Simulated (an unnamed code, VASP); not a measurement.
# MgPbS3: VASP beside the unnamed code, part 3 of 3

Aim: how closely do two programs agree when they are given the same cell, functional and k mesh? The cell is generated by rule, not measured, and may not be a known phase. The cell is taken from a series of runs on this material, whose earlier steps may have relaxed, scaled, displaced or heated it; both programs get it as it stands.

VASP 6.6.1 and the unnamed code.

So far: The starting structure; the unnamed code: relaxation of cell and atoms, PBEsol, pair 1; VASP: relaxation of cell and atoms, PBEsol, pair 1; Side by side.

The structure was built from a prototype and need not be the compound's stable phase.

## (5) the unnamed code: relaxation of cell and atoms, PBEsol, pair 2

Level of this step: the unnamed code beside VASP: Kohn-Sham DFT, plane waves, PBEsol (unnamed code).

The relaxed volume is the usual yardstick between codes: in a stiff, nearly cubic crystal its relative difference is about their pressure difference at one cell divided by the bulk modulus.

The cell is taken from a series of runs on this material, whose earlier steps may have relaxed, scaled, displaced or heated it; both programs get it as it stands.

input.yaml reads:

```yaml
crystal:
  lattice:
    - [4.7492267737, 0.0, 0.0]
    - [0.0, 5.58179356, 0.0]
    - [0.0, 0.0, 10.4128748389]
  atoms:
    - { symbol: Mg, position: [0.25, 0.0, 0.4199899072] }
    - { symbol: Mg, position: [0.75, 0.0, 0.5800100928] }
    - { symbol: Pb, position: [0.25, 0.5, 0.7543968174] }
    - { symbol: Pb, position: [0.75, 0.5, 0.2456031826] }
    - { symbol: S, position: [0.0, 0.5, 0.0] }
    - { symbol: S, position: [0.5, 0.5, 0.5] }
    - { symbol: S, position: [0.0, 0.5, 0.5] }
    - { symbol: S, position: [0.5, 0.5, 0.0] }
    - { symbol: S, position: [0.25, 0.0, 0.6634552336] }
    - { symbol: S, position: [0.75, 0.0, 0.3365447664] }
kpoints:
  mp_grid: { grid: [8, 6, 4] }
hamiltonian:
  xc: pbesol
  pseudopotentials: { kind: paw, paw: { folder: soft_1 }, xc_functional: pbe }
scf:
  occupations: { method: methfessel_paxton, width: 0.2 }
output:
  forces: true
  stress: true
  eigenvalues: true
relax:
  adjacent_minimum: "off"
  f_tol: 0.001
  max_steps: 60
  cell: { stress_tol: 0.01 }
```

On the command line:

```console
> dft run input.yaml --threads 8 --pin off --max-ram 16384MiB --backend cpu --events-out ev --progress --plain --runs-dir out
```

Numbers of over 12 decimals in the logs are rounded to 6 here.

Log:

```text
[...]
Crystal: 10 atoms, lattice volume = 276.037 Å³
Basis set: ecut = 420 eV, 5407 PW (Γ), exchange–correlation on 64×80×144 points (8 copies of the dense FFT grid, shifted against one another)
Bands: 52, of which v1, the nominal top of the filled ones, is band 42 counted from 1 (41 counted from 0)
Symmetry: 8 space group operations
[...]
k-points: 60 of 192
[...]
atoms:
    - { symbol: Mg, position: [0.25, 0, 0.419725] }
    - { symbol: Mg, position: [0.75, 0, 0.580275] }
    - { symbol: Pb, position: [0.25, 0.5, 0.756025] }
    - { symbol: Pb, position: [0.75, 0.5, 0.243975] }
    - { symbol: S, position: [0, 0.5, 0] }
    - { symbol: S, position: [0.5, 0.5, 0.500000] }
    - { symbol: S, position: [0, 0.5, 0.500000] }
    - { symbol: S, position: [0.5, 0.5, 0] }
    - { symbol: S, position: [0.25, 0, 0.663714] }
    - { symbol: S, position: [0.75, 0, 0.336286] }
[key lines of the parts left out:]
SCF converged after 7 iterations
Free energy (F): -32651.764241 eV
Fermi energy:    5.146933 eV
P = ⅓ Tr σ = 0.0002 GPa (0.002 kbar)
```

Elapsed: 57 s, on 8 threads of Arm Neoverse V1, shared host; peak memory 1.3 GiB.

## (6) VASP: relaxation of cell and atoms, PBEsol, pair 2

The same cell, functional, mesh and smearing now go to VASP, with its own data sets.

INCAR reads:

```
SYSTEM = MgPbS3
PREC = Accurate
ENCUT = 600
EDIFF = 1E-07
NELM = 120
ISMEAR = 1
SIGMA = 0.2
LREAL = .FALSE.
ALGO = Normal
GGA = PS
NBANDS = 44
LORBIT = 11
LWAVE = .FALSE.
LCHARG = .FALSE.
ISIF = 3
IBRION = 2
NSW = 80
EDIFFG = -0.005
LASPH = .TRUE.
GGA_COMPAT = .FALSE.
NELMIN = 4
KPAR = 2
```

POSCAR reads:

```
MgPbS3
1.0
    4.7492270000      0.0000000000      0.0000000000
    0.0000000000      5.5817940000      0.0000000000
    0.0000000000      0.0000000000     10.4128750000
Mg Pb S
2 2 6
Direct
    0.2500000526      0.0000000000      0.4199898683
    0.7499999474      0.0000000000      0.5800101317
    0.2500000526      0.5000000000      0.7543968404
    0.7499999474      0.5000000000      0.2456031596
    0.0000000000      0.5000000000      0.0000000000
    0.4999998947      0.5000000000      0.4999999520
    0.0000000000      0.5000000000      0.4999999520
    0.4999998947      0.5000000000      0.0000000000
    0.2500000526      0.0000000000      0.6634551937
    0.7499999474      0.0000000000      0.3365448063
```

KPOINTS reads:

```
Automatic mesh
0
Gamma
8 6 4
0 0 0
```

Potentials, in the order of the species: Mg, Pb_d and S (PBE family, release 64).

On the command line:

```console
> mpirun -np 2 vasp_std
```

Log:

```text
[banner, memory and clock lines left out]
running    2 mpi-ranks, on    1 nodes
[...]
[... a notice as in an earlier step ...]

 LDA part: xc-table for (Slater+PW92), standard interpolation
 POSCAR, INCAR and KPOINTS ok, starting setup
[...]
entering main loop
       N       E                     dE             d eps       ncg     rms          rms(c)
DAV:   1     0.650049409460E+03    0.65005E+03   -0.31121E+04  5336   0.157E+03
DAV:   2     0.588186436468E+02   -0.59123E+03   -0.56424E+03  5668   0.366E+02
DAV:   3    -0.381882529620E+02   -0.97007E+02   -0.93800E+02  7312   0.161E+02
DAV:   4    -0.435474167892E+02   -0.53592E+01   -0.53010E+01  6384   0.401E+01
[...]
DAV:  15    -0.416394088965E+02   -0.24257E-05   -0.68496E-06  6760   0.132E-02    0.214E-03
DAV:  16    -0.416394098604E+02   -0.96387E-06   -0.10951E-06  5800   0.414E-03    0.228E-03
DAV:  17    -0.416394098800E+02   -0.19571E-07   -0.72668E-08  4460   0.159E-03
   1 F= -.41639410E+02 E0= -.41636150E+02  d E =-.416394E+02
[... from here on, the cycles between the ionic steps are left out ...]
   2 F= -.41645851E+02 E0= -.41642745E+02  d E =-.644152E-02
   3 F= -.41645930E+02 E0= -.41642804E+02  d E =-.652060E-02
   4 F= -.41646647E+02 E0= -.41643585E+02  d E =-.716442E-03
   5 F= -.41646666E+02 E0= -.41643618E+02  d E =-.735715E-03
   6 F= -.41646761E+02 E0= -.41643730E+02  d E =-.945352E-04
   7 F= -.41646786E+02 E0= -.41643770E+02  d E =-.119486E-03
   8 F= -.41646813E+02 E0= -.41643789E+02  d E =-.275506E-04
 trial-energy change:   -0.000028  1 .order   -0.000029   -0.000046   -0.000012
 step:   1.7826(harm=  1.6072)  dis= 0.00113  next Energy=   -41.646816 (dE=-0.303E-04)
 reached required accuracy - stopping structural energy minimisation
```

From OUTCAR (step 6):

```text
  Total       -0.0052514     -0.0010878      0.0175650      0.0000000      0.0000000      0.0000000
  in kB       -0.0305900     -0.0063366      0.1023180      0.0000000      0.0000000      0.0000000
  external PRESSURE =       0.0217971 kB  Pullay stress =       0.0000000 kB

 POSITION                                       TOTAL-FORCE (eV/Angst)
 -----------------------------------------------------------------------------------
      1.18088      0.00000      4.37477        -0.000000      0.000000      0.003378
      3.54263      0.00000      6.04575        -0.000000      0.000000     -0.003378
      1.18088      2.79397      7.87786        -0.000000      0.000000     -0.001069
      3.54263      2.79397      2.54265         0.000000      0.000000      0.001069
      0.00000      2.79397     10.42051        -0.000000      0.000000      0.000000
      2.36175      2.79397      5.21026        -0.000000      0.000000      0.000000
      0.00000      2.79397      5.21026        -0.000000      0.000000      0.000000
      2.36175      2.79397     10.42051        -0.000000      0.000000      0.000000
      1.18088      0.00000      6.91507         0.000000      0.000000      0.004055
      3.54263      0.00000      3.50544        -0.000000      0.000000     -0.004055
 -----------------------------------------------------------------------------------
    total drift:                                0.000463      0.000401      0.000542

  FREE ENERGIE OF THE ION-ELECTRON SYSTEM (eV)
  ---------------------------------------------------
  free  energy   TOTEN  =       -41.6468132331 eV

  energy  without entropy=      -41.6377394656  energy(sigma->0) =      -41.64378864

[... 2 parts as in an earlier step ...]

[... 2 further parts left out ...]
[key lines of the parts left out:]
E-fermi :   3.2536
```

## (7) Differences

What differs besides the data sets and the points named for the pairs above, as far as they apply: the data sets hold 84 valence electrons in the unnamed code (on its PAW soft_1 files) and 68 in VASP. Total energies have different zeros and are not compared.

Compared:

```csv
quantity,unnamed code,VASP,difference
volume (Å³),275.16,275.05,+0.04 %
"edge a after relaxation, in the typed setting (Å)",4.724,4.723,+0.02 %
"edge b after relaxation, in the typed setting (Å)",5.588,5.588,+0.01 %
"edge c after relaxation, in the typed setting (Å)",10.422,10.421,+0.01 %
```

## (8) Outcome

| Item | Value |
| --- | --- |
| difference in volume (relaxation of cell and atoms, PBEsol, pair 1) | 0.036 % |
| difference in volume (relaxation of cell and atoms, PBEsol, pair 2) | 0.040 % |

In words: The difference in volume is 0.040 % (relaxation of cell and atoms, PBEsol, pair 2), within the 1.2 % picked in this series as the mark of a large difference, as far as the stopping tolerances let one tell. The data sets hold unlike numbers of valence electrons (84 in the unnamed code and 68 in VASP), so part of the differences may come from the potentials. Such differences can come from data sets, numerical settings and the points named under the comparisons, not from the functional's error against experiment.

[Lines on the potential files, build, host, timing and source positions are cut from VASP's logs without a mark.]

[Logs are printed without paths, hosts, clocks, repeated set-up lines and the standing remarks that a program may print on its own settings, such as how far it seeks lower states.]

[Hosts, paths, dates, database ids (printed as entryN), source tags and the programs' standing remarks are cut or masked in the printed files.]

[VASP runs that did not converge can be left out without a line of their own.]
